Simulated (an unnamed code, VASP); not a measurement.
# Ge7H9 (Ge wire along [111], 14 atoms a period, H-terminated): VASP beside the unnamed code, part 2 of 2

Aim: how closely do two programs agree when they are given the same cell, functional and k mesh? Of the first pair: The structure shown is the start of the unnamed-code relaxation below; VASP solves that cell, so the two are compared at the walk's first step.

VASP 6.6.1 and the unnamed code.

So far. Step 4 (Comparison): The forces differ by 10 meV/Å r.m.s., which is 8.5 % of the r.m.s. force of 0.123 eV/Å (both taken over all components). Step 5 (unnamed code: relaxation, PBE): This is the run of step 2 again, met here at its other cell.

## Step 6: VASP: single point, PBE, cell relaxed in part, pair 2

Level of this step: PBE; plane waves and PAW (Ge_d, H) (VASP).

The same cell, functional, mesh and smearing now go to VASP, with its own data sets.

Input file INCAR:

```
SYSTEM = Ge7H9
PREC = Accurate
ENCUT = 500
EDIFF = 1E-06
NELM = 120
ISMEAR = -1
SIGMA = 0.05
LREAL = Auto
ALGO = Normal
GGA = PE
NBANDS = 132
LORBIT = 11
LWAVE = .FALSE.
LCHARG = .FALSE.
ISIF = 2
LASPH = .TRUE.
GGA_COMPAT = .FALSE.
EFERMI = MIDGAP
KPAR = 4
```

Input file POSCAR:

```
Ge7H9
1.0
   13.4200000000      0.0000000000      0.0000000000
    0.0000000000     14.4450000000      0.0000000000
    0.0000000000      0.0000000000      9.9572077836
Ge H
14 18
Direct
    0.3516807272      0.4204206843      0.0030282349
    0.5000150668      0.6591196921      0.0030269713
    0.3514552403      0.4202961982      0.2492401166
    0.5000150668      0.6593702118      0.2492410641
    0.6485748933      0.4202961982      0.2492401166
    0.3514552403      0.5796750386      0.3340932168
    0.5000150668      0.3406010249      0.3340922692
    0.6485748933      0.5796750386      0.3340932168
    0.3516807272      0.5795505524      0.5803050984
    0.5000150668      0.3408515447      0.5803063620
    0.6483494064      0.5795505524      0.5803050984
    0.5000150668      0.4999844422      0.6671429674
    0.5000150668      0.4999867946      0.9161903659
    0.6483494064      0.4204206843      0.0030282349
    0.2569014104      0.6303740900      0.2819246070
    0.5000150668      0.2391740163      0.2819183195
    0.7431287232      0.6303740900      0.2819246070
    0.2569014104      0.3695971468      0.3014087263
    0.5000150668      0.7607972205      0.3014150138
    0.7431287232      0.3695971468      0.3014087263
    0.2566053084      0.5309195217      0.6330413807
    0.3494790646      0.6803615422      0.6330489873
    0.4071423110      0.2886751717      0.6330509864
    0.5928878226      0.2886751717      0.6330509864
    0.6505510690      0.6803615422      0.6330489873
    0.7434248252      0.5309195217      0.6330413807
    0.2566053084      0.4690517151      0.9502919526
    0.3494790646      0.3196096946      0.9502843460
    0.4071423110      0.7112960650      0.9502823469
    0.5928878226      0.7112960650      0.9502823469
    0.6505510690      0.3196096946      0.9502843460
    0.7434248252      0.4690517151      0.9502919526
```

Input file KPOINTS:

```
Automatic mesh
0
Gamma
1 1 9
0 0 0
```

Potentials, in the order of the species: Ge_d and H (PBE family, release 64).

Command:

```console
mpirun -np 4 vasp_std
```

What it wrote:

```text
[... set-up lines as in an earlier step ...]
 entering main loop
       N       E                     dE             d eps       ncg     rms          rms(c)
DAV:   1     0.192389696856E+04    0.19239E+04   -0.98460E+04  1440   0.189E+03
DAV:   2     0.199845179590E+03   -0.17241E+04   -0.16693E+04  1760   0.430E+02
DAV:   3    -0.103631733121E+03   -0.30348E+03   -0.30100E+03  1832   0.194E+02
DAV:   4    -0.124835656079E+03   -0.21204E+02   -0.21100E+02  1528   0.581E+01
[...]
DAV:  23    -0.120453937524E+03   -0.89201E-05   -0.11512E-06  1064   0.114E-02    0.615E-04
DAV:  24    -0.120453938932E+03   -0.14078E-05   -0.26486E-07  1016   0.344E-03    0.457E-04
DAV:  25    -0.120453939247E+03   -0.31475E-06   -0.11549E-07   972   0.382E-03
   1 F= -.12045394E+03 E0= -.12045394E+03  d E =-.728131E-13
```

From OUTCAR (step 6):

```text
  Total       -1.0500994     -1.1102079     -0.7171288      0.0000000      0.0003562      0.0000000
  in kB       -0.8716324     -0.9215253     -0.5952509      0.0000000      0.0002957      0.0000000
  external PRESSURE =      -0.7961362 kB  Pullay stress =       0.0000000 kB

 POSITION                                       TOTAL-FORCE (eV/Angst)
 -----------------------------------------------------------------------------------
      4.71956      6.07298      0.03015        -0.037634     -0.024230     -0.042098
      6.71020      9.52098      0.03014         0.000000      0.045419     -0.042066
      4.71653      6.07118      2.48174        -0.013361     -0.010258      0.007052
      6.71020      9.52460      2.48175         0.000000      0.016962      0.007088
      8.70388      6.07118      2.48174         0.013361     -0.010258      0.007052
      4.71653      8.37341      3.32664        -0.013361      0.010258     -0.007052
      6.71020      4.91998      3.32663         0.000000     -0.016962     -0.007088
      8.70388      8.37341      3.32664         0.013361      0.010258     -0.007052
      4.71956      8.37161      5.77822        -0.037634      0.024230      0.042098
      6.71020      4.92360      5.77823         0.000000     -0.045419      0.042066
      8.70085      8.37161      5.77822         0.037634      0.024230      0.042098
      6.71020      7.22228      6.64288         0.000000     -0.000040      0.004298
      6.71020      7.22231      9.12270         0.000000      0.000040     -0.004298
      8.70085      6.07298      0.03015         0.037634     -0.024230     -0.042098
[...]
-----------------------------------------------------------------------------------
    total drift:                               -0.000072     -0.000036     -0.000820

  FREE ENERGIE OF THE ION-ELECTRON SYSTEM (eV)
  ---------------------------------------------------
  free  energy   TOTEN  =      -120.4539392466 eV

  energy  without entropy=     -120.4539392466  energy(sigma->0) =     -120.45393925

[... 1 part as in an earlier step ...]

[... 2 further parts left out ...]
[key lines of the parts left out:]
E-fermi :  -2.3480
```

## Step 7: Comparison

What differs besides the data sets and the points named for the pairs above, as far as they apply: the cutoff is 420 eV in the unnamed code and 500 eV in VASP (PREC = Accurate, projectors in real space); the unnamed code's pressure holds a Pulay correction, VASP's none. Total energies have different zeros and are not compared.

The two programs side by side:

```
              quantity  unnamed  VASP  difference
        pressure (GPa)   -0.02  -0.08       +0.06
gap on the k mesh (eV)   3.125  3.130      -0.005
```

Forces on 7 of the 32 atoms, those with the largest forces and the largest differences (eV/Å; atoms numbered as in POSCAR):

```
atom         unnamed x, y, z            VASP x, y, z
 Ge1  -0.016, -0.010, -0.026  -0.038, -0.024, -0.042
 Ge2    0.000, 0.019, -0.026    0.000, 0.045, -0.042
 Ge9    -0.016, 0.010, 0.026    -0.038, 0.024, 0.042
Ge10    0.000, -0.019, 0.026    0.000, -0.045, 0.042
Ge11     0.016, 0.010, 0.026     0.038, 0.024, 0.042
Ge14   0.016, -0.010, -0.026   0.038, -0.024, -0.042
 H16     0.000, 0.014, 0.008     0.000, 0.039, 0.017
```

The forces differ by 15 meV/Å r.m.s., which is 64.6 % of the r.m.s. force of 0.023 eV/Å (both taken over all components). A gap on the mesh is an upper bound, since the band edges may lie between its points.

## Step 8: Results

```json
{
 "r.m.s. force difference (single point, PBE, start cell, pair 1)": "10 meV/Å",
 "r.m.s. force difference (single point, PBE, cell relaxed in part, pair 2)": "15 meV/Å"
}
```

In words: The r.m.s. force difference is 15 meV/Å (single point, PBE, cell relaxed in part, pair 2), beyond the 12 meV/Å picked in this series as the mark of a large difference. What causes the difference of the single point, PBE, cell relaxed in part, pair 2 pair stays open here. How closely two codes agree says nothing of how well the functional describes the real material.

[Lines on the potential files, build, host, timing and source positions are cut from VASP's logs without a mark.]

[Logs are printed without paths, hosts, clocks, repeated set-up lines and the standing remarks that a program may print on its own settings, such as how far it seeks lower states.]

[Hosts, paths, dates, database ids (printed as entryN), source tags and the programs' standing remarks are cut or masked in the printed files.]

[VASP runs that did not converge can be left out without a line of their own.]
